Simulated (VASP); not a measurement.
# LuP (F-43m) in VASP: notebook

The runs below take LuP through single point, with r2SCAN.

Program: VASP 6.6.1. These are calculated values, not measurements. Logs are shortened: lines on timing, memory, paths and dates and some standing lists are left out, and cuts for length are marked.

### 1 The cell of the first run

The structure is cubic, space group F-43m (No. 216). The conventional cell has a = 6.151 Å, b = 6.151 Å, c = 6.151 Å, α = 90.00°, β = 90.00°, γ = 90.00°. Within 3.5 Å of Lu (site symmetry -43m) lie 4 P at 2.66 Å. Within 3.5 Å of P (site symmetry -43m) lie 4 Lu at 2.66 Å.

### 2 Single point, r2SCAN (29.09 Å³/atom)

File POSCAR:

```
LuP
1.0
    0.0000000000      3.0754872923      3.0754872923
    3.0754872923      0.0000000000      3.0754872923
    3.0754872923      3.0754872923      0.0000000000
Lu P
1 1
Direct
    0.0000000000      0.0000000000      0.0000000000
    0.2500000000      0.2500000000      0.2500000000
```

File INCAR.step1:

```
SYSTEM = LuP
ALGO = Normal ; EDIFF = 1E-5
ENCUT = 660 ; GGA = PE
GGA_COMPAT = .FALSE. ; ISMEAR = 0
LASPH = .TRUE. ; LCHARG = .FALSE.
LREAL = .FALSE. ; LWAVE = .TRUE.
NBANDS = 22 ; NELM = 120
PREC = Accurate ; SIGMA = 0.05
```

File INCAR.step2:

```
SYSTEM = LuP
ALGO = Normal ; EDIFF = 1E-6
ENCUT = 660 ; GGA_COMPAT = .FALSE.
ISIF = 2 ; ISMEAR = 0
ISTART = 1 ; LASPH = .TRUE.
LCHARG = .FALSE. ; LMIXTAU = .TRUE.
LREAL = .FALSE. ; LWAVE = .FALSE.
METAGGA = R2SCAN ; NBANDS = 22
NELM = 120 ; PREC = Accurate
SIGMA = 0.05
```

File KPOINTS:

```
k-points
0
G
  6 6 6
  0 0 0
```

Potentials or basis: VASP PAW PBE potentials, release 64 (Lu, P).

On the command line:

```console
$ cat potpaw_PBE.64/Lu/POTCAR potpaw_PBE.64/P/POTCAR > POTCAR
$ cp INCAR.step1 INCAR
$ mpirun -np 1 vasp_std > vasp.out
$ cp INCAR.step2 INCAR
$ mpirun -np 1 vasp_std > vasp.out
```

OUTCAR:

```text
SYSTEM = LuP
   EDIFF = 1E-6
   ENCUT = 660
   ISIF = 2
   ISMEAR = 0
   ISTART = 1
   LASPH = .TRUE.
   LREAL = .FALSE.
   METAGGA = R2SCAN
   NELM = 120
   PREC = Accurate

 ion  position               nearest neighbor table
   1  0.000  0.000  0.000-   2 2.66   2 2.66   2 2.66   2 2.66
   2  0.250  0.250  0.250-   1 2.66   1 2.66   1 2.66   1 2.66

  LATTYP: Found a face centered cubic cell.
 ALAT       =     6.1509745846

  Lattice vectors:

 A1 = (   0.0000000000,   3.0754872923,   3.0754872923)
 A2 = (   3.0754872923,   0.0000000000,   3.0754872923)
 A3 = (   3.0754872923,   3.0754872923,   0.0000000000)

Analysis of symmetry for initial positions (statically):
=====================================================================
 Subroutine PRICEL returns:
 Original cell was already a primitive cell.

 Routine SETGRP: Setting up the symmetry group for a
 face centered cubic supercell.

 Subroutine GETGRP returns: Found 24 space group operations
 (whereof 24 operations were pure point group operations)
 out of a pool of 48 trial point group operations.

The static configuration has the point symmetry T_d .

Analysis of symmetry for dynamics (positions and initial velocities):
=====================================================================
 Subroutine PRICEL returns:
 Original cell was already a primitive cell.

 Routine SETGRP: Setting up the symmetry group for a
 face centered cubic supercell.

 Subroutine GETGRP returns: Found 24 space group operations
 (whereof 24 operations were pure point group operations)
 out of a pool of 48 trial point group operations.

The dynamic configuration has the point symmetry T_d .

 Subroutine INISYM returns: Found 24 space group operations
 (whereof 24 operations are pure point group operations),
 and found     1 'primitive' translations

----------------------------------------------------------------------------------------

                                     Primitive cell

  volume of cell :      58.1797

  direct lattice vectors                    reciprocal lattice vectors
     0.000000000  3.075487292  3.075487292    -0.162575863  0.162575863  0.162575863
     3.075487292  0.000000000  3.075487292     0.162575863 -0.162575863  0.162575863
     3.075487292  3.075487292  0.000000000     0.162575863  0.162575863 -0.162575863

  length of vectors
     4.349395840  4.349395840  4.349395840     0.281589654  0.281589654  0.281589654

  position of ions in fractional coordinates (direct lattice)
[... 67 lines left out ...]
   LASPH  =      T    aspherical Exc in radial PAW
   ENCUT  =  660.0 eV  48.51 Ry    6.96 a.u.   9.11  9.11  9.11*2*pi/ulx,y,z
   NELM   =    120;   NELMIN=  2; NELMDL=  0     # of ELM steps
   EDIFF  = 0.1E-05   stopping-criterion for ELM
   LREAL  =      F    real-space projection
   EDIFFG = 0.1E-04   stopping-criterion for IOM
   NSW    =      0    number of steps for IOM
   IBRION =     -1    ionic relax: 0-MD 1-quasi-New 2-CG
   NFREE  =      0    steps in history (QN), initial steepest desc. (CG)
   ISIF   =      2    stress and relaxation
   ISYM   =      2    0-nonsym 1-usesym 2-fastsym
   POTIM  = 0.5000    time-step for ionic-motion
   TEBEG  =    0.0;   TEEND  =   0.0 temperature during run
   PSTRESS=    0.0 pullay stress
   NELECT =      30.0000    total number of electrons
   NUPDOWN=      -1.0000    fix difference up-down
   EMIN   =  10.00;   EMAX   =-10.00  energy-range for DOS
   EFERMI =   0.00;   METHOD = LEGACY
   ISMEAR =     0;   SIGMA  =   0.05  broadening in eV -4-tet -1-fermi 0-gaus
   EFERMI_NEDOS =   21; number of points for ismear=-14 and -15
   IALGO  =     38    algorithm
   IMIX   =      4    mixing-type and parameters
     AMIX     =   0.40;   BMIX     =  1.00
     AMIX_MAG =   1.60;   BMIX_MAG =  1.00
  volume/ion in A,a.u.               =      29.09       196.31
  Fermi-wavevector in a.u.,A,eV,Ry     =   1.312778  2.480791 23.448094  1.723386
  Thomas-Fermi vector in A             =   2.443147
   LORBIT       =      0    0 simple, 1 ext, 2 COOP (PROOUT), +10 PAW based schemes
   METAGGA = R2SCAN    functional components
   LHFCALC =     F    Hartree Fock is set to
   AEXX    =    0.0000 exact exchange contribution
   IVDW    =     0    specifies the selected vdW correction
   LEPSILON=     F    determine dielectric tensor
   LRPA    =     F    only Hartree local field effects (RPA)
 non-spin polarized calculation
 Gauss-broadening in eV      SIGMA  =   0.05
  energy-cutoff  :      660.00
  volume of cell :       58.18
 maximum number of plane-waves:      2272
   NGX = 19   NGY = 19   NGZ = 19

 number of electron      30.0000000 magnetization

 Free energy of the ion-electron system (eV)
  ---------------------------------------------------
  ext. energy  EPLUGINS =         0.00000000
  ---------------------------------------------------
  free energy    TOTEN  =       -49.51885701 eV

  energy without entropy =      -49.51885701  energy(sigma->0) =      -49.51885701

 E-fermi :   1.1500     XC(G=0):  -9.6959

 val. band max:        0.7936455033   @ k =   0.5000   0.5000   0.0000
 cond. band min:       2.7854189352   @ k =   0.5000   0.5000   0.0000
 fundamental gap:      1.9917734318
 Fermi energy:         1.1499896390

 k-point     1 :       0.0000    0.0000    0.0000
  band No.  band energies     occupation
      1     -55.8227      2.00000
      2     -25.8252      2.00000
      3     -25.8252      2.00000
      4     -25.8252      2.00000
      5      -8.4764      2.00000
      6      -3.0205      2.00000
[... 389 lines left out ...]
     21      10.8543      0.00000
     22      10.9121      0.00000

------------------------ aborting loop because EDIFF is reached ----------------------------------------

  FORCE on cell =-STRESS in cart. coord.  units (eV):
  Direction    XX          YY          ZZ          XY          YZ          ZX
  --------------------------------------------------------------------------------------
  -------------------------------------------------------------------------------------
  Total       -0.0373906     -0.0373906     -0.0373906     -0.0000000     -0.0000000     -0.0000000
  in kB       -1.0296785     -1.0296785     -1.0296785     -0.0000000     -0.0000000     -0.0000000
  external PRESSURE =      -1.0296785 kB  Pullay stress =       0.0000000 kB

 VOLUME and BASIS-vectors are now :
 -----------------------------------------------------------------------------
  energy-cutoff  :      660.00
  volume of cell :       58.18
      direct lattice vectors                 reciprocal lattice vectors
     0.000000000  3.075487292  3.075487292    -0.162575863  0.162575863  0.162575863
     3.075487292  0.000000000  3.075487292     0.162575863 -0.162575863  0.162575863
     3.075487292  3.075487292  0.000000000     0.162575863  0.162575863 -0.162575863

 POSITION                                       TOTAL-FORCE (eV/Angst)
 -----------------------------------------------------------------------------------
      0.00000      0.00000      0.00000        -0.000000     -0.000000     -0.000000
      1.53774      1.53774      1.53774         0.000000      0.000000      0.000000
 -----------------------------------------------------------------------------------
    total drift:                                0.000000      0.000000      0.000000

  FREE ENERGIE OF THE ION-ELECTRON SYSTEM (eV)
  ---------------------------------------------------
  free  energy   TOTEN  =       -49.5188570130 eV

  energy  without entropy=      -49.5188570130  energy(sigma->0) =      -49.51885701
```

OUTCAR.step1:

```text
SYSTEM = LuP
   EDIFF = 1E-5
   ENCUT = 660
   GGA = PE
   ISMEAR = 0
   LASPH = .TRUE.
   LREAL = .FALSE.
[... 609 lines left out ...]
      0.00000      0.00000      0.00000         0.000000      0.000000      0.000000
      1.53774      1.53774      1.53774        -0.000000     -0.000000     -0.000000
 -----------------------------------------------------------------------------------
    total drift:                                0.000000      0.000000      0.000000

  FREE ENERGIE OF THE ION-ELECTRON SYSTEM (eV)
  ---------------------------------------------------
  free  energy   TOTEN  =       -11.9636704499 eV

  energy  without entropy=      -11.9636704499  energy(sigma->0) =      -11.96367045
```

Wall time 3.3 min (1 thread of Intel Xeon 8259CL, shared host); peak memory 0.24 GiB.

Results:

```yaml
Free_energy: -49.5189 eV
Pressure: -0.1 GPa
Band_gap_on_the_k_mesh: 1.99 eV
```

Levels at points of the mesh, in eV from the valence-band top:
| k point | band 11 | band 12 | band 13 | band 14 | band 15 | band 16 | band 17 | band 18 | band 19 | band 20 |
| --- | --- | --- | --- | --- | --- | --- | --- | --- | --- | --- |
| (0.00, 0.00, 0.00) | -3.78 | -3.78 | -0.70 | -0.70 | -0.70 | 3.64 | 4.28 | 4.28 | 8.05 | 8.05 |
| (0.50, 0.00, 0.00) | -3.78 | -3.78 | -2.09 | -0.40 | -0.40 | 4.13 | 4.70 | 4.70 | 6.08 | 6.15 |
| (0.50, 0.50, 0.00) | -3.79 | -3.77 | -2.33 | 0.00 | 0.00 | 1.99 | 3.80 | 5.55 | 5.55 | 5.76 |

Caveat: the PAW data sets were made with another functional, which shifts forces and pressure a little; spin-orbit coupling is left out, which moves the levels of the heavy elements. A k mesh can miss the band edges.

### 3 Single point, r2SCAN (29.47 Å³/atom)

This run uses another cell than the first one, of 29.47 Å³/atom.

File POSCAR:

```
LuP
1.0
    0.0000000000      3.0889570258      3.0889570258
    3.0889570258      0.0000000000      3.0889570258
    3.0889570258      3.0889570258      0.0000000000
Lu P
1 1
Direct
    0.0000000000      0.0000000000      0.0000000000
    0.2500000000      0.2500000000      0.2500000000
```

File INCAR.step1:

```
SYSTEM = LuP
ALGO = Normal
EDIFF = 1E-5
ENCUT = 660
GGA = PE
GGA_COMPAT = .FALSE.
ISMEAR = 0
LASPH = .TRUE.
LCHARG = .FALSE.
LREAL = .FALSE.
LWAVE = .TRUE.
NBANDS = 22
NELM = 120
PREC = Accurate
SIGMA = 0.05
```

File INCAR.step2:

```
SYSTEM = LuP
ALGO = Normal
EDIFF = 1E-6
ENCUT = 660
GGA_COMPAT = .FALSE.
ISIF = 2
ISMEAR = 0
ISTART = 1
LASPH = .TRUE.
LCHARG = .TRUE.
LELF = .TRUE.
LMIXTAU = .TRUE.
LREAL = .FALSE.
LVHAR = .TRUE.
LWAVE = .FALSE.
METAGGA = R2SCAN
NBANDS = 22
NELM = 120
PREC = Accurate
SIGMA = 0.05
```

KPOINTS is that of step 2.

Potentials or basis: VASP PAW PBE potentials, release 64 (Lu, P).

On the command line:

```console
$ cat potpaw_PBE.64/Lu/POTCAR potpaw_PBE.64/P/POTCAR > POTCAR
$ cp INCAR.step1 INCAR
$ mpirun -np 1 vasp_std > vasp.out
$ cp INCAR.step2 INCAR
$ mpirun -np 1 vasp_std > vasp.out
```

It took 4.5 min on 1 thread of Intel Xeon 8259CL, shared host; peak memory 0.29 GiB.

The run converged. Its results:

- Free energy: -49.5168 eV
- Pressure: -0.9 GPa
- Band gap on the k mesh: 2.01 eV

Levels at points of the mesh, in eV from the valence-band top:
```csv
k point,band 12,band 13,band 14,band 15,band 16,band 17,band 18,band 19
"(0.00, 0.00, 0.00)",-3.81,-0.68,-0.68,-0.68,3.59,4.27,4.27,8.01
"(0.50, 0.00, 0.00)",-3.81,-2.07,-0.38,-0.38,4.11,4.68,4.68,6.04
"(0.50, 0.50, 0.00)",-3.80,-2.30,0.00,0.00,2.01,3.78,5.52,5.52
```

Caveat: the PAW data sets were made with another functional, which shifts forces and pressure a little; spin-orbit coupling is left out, which moves the levels of the heavy elements. A k mesh can miss the band edges.

### 4 Single point, r2SCAN (30.05 Å³/atom)

This run uses another cell than the first one, of 30.05 Å³/atom.

File POSCAR:

```
LuP
1.0
    0.0000000000      3.1090157503      3.1090157503
    3.1090157503      0.0000000000      3.1090157503
    3.1090157503      3.1090157503      0.0000000000
Lu P
1 1
Direct
    0.0000000000      0.0000000000      0.0000000000
    0.2500000000      0.2500000000      0.2500000000
```

File INCAR.step1:

```
ALGO = Normal
EDIFF = 1E-5
ENCUT = 660
GGA = PE
GGA_COMPAT = False
ISMEAR = 0
LASPH = True
LCHARG = False
LREAL = False
LWAVE = True
NBANDS = 22
NELM = 120
PREC = Accurate
SIGMA = 0.05
```

File INCAR.step2:

```
ALGO = Normal
EDIFF = 1E-6
ENCUT = 660
GGA_COMPAT = False
ISIF = 2
ISMEAR = 0
ISTART = 1
LASPH = True
LCHARG = False
LMIXTAU = True
LREAL = False
LWAVE = False
METAGGA = R2SCAN
NBANDS = 22
NELM = 120
PREC = Accurate
SIGMA = 0.05
```

File KPOINTS:

```
k-points
0
Gamma
  6 6 6
```

On the command line:

```console
$ cat potpaw_PBE.64/Lu/POTCAR potpaw_PBE.64/P/POTCAR > POTCAR
$ cp INCAR.step1 INCAR
$ mpirun -np 1 vasp_std > vasp.out
$ cp INCAR.step2 INCAR
$ mpirun -np 1 vasp_std > vasp.out
```

It took 4.4 min on 1 thread of Intel Xeon 8259CL, shared host; peak memory 0.29 GiB.

It converged, with:

```yaml
Free_energy: -49.5066 eV
Pressure: -2.0 GPa
Band_gap_on_the_k_mesh: 2.03 eV
```

Levels at points of the mesh, in eV from the valence-band top:
| k point | band 13 | band 14 | band 15 | band 16 | band 17 | band 18 |
| --- | --- | --- | --- | --- | --- | --- |
| (0.00, 0.00, 0.00) | -0.65 | -0.65 | -0.65 | 3.51 | 4.25 | 4.25 |
| (0.50, 0.00, 0.00) | -2.03 | -0.36 | -0.36 | 4.07 | 4.65 | 4.65 |
| (0.50, 0.50, 0.00) | -2.25 | 0.00 | 0.00 | 2.03 | 3.75 | 5.47 |

Caveat: the PAW data sets were made with another functional, which shifts forces and pressure a little; spin-orbit coupling is left out, which moves the levels of the heavy elements.

### 5 Overview

```tsv
cell	gap on the mesh (eV)	pressure (GPa)
a = 4.349 Å, angles 60.0°, 2 atoms	1.99	-0.1
a = 4.368 Å, angles 60.0°, 2 atoms	2.01	-0.9
a = 4.397 Å, angles 60.0°, 2 atoms	2.03	-2.0
```

Alike in all rows: task single point; level r2SCAN; potentials or basis VASP PAW PBE potentials, release 64 (Lu, P); no spin polarisation; k mesh 6 × 6 × 6; cutoff (eV) 660; smearing gaussian 0.05 eV.

Caveats: the PAW data sets were made with another functional, which shifts forces and pressure a little; spin-orbit coupling is left out, which moves the levels of the heavy elements.

Absolute energies hang on the potentials; compare differences alone.
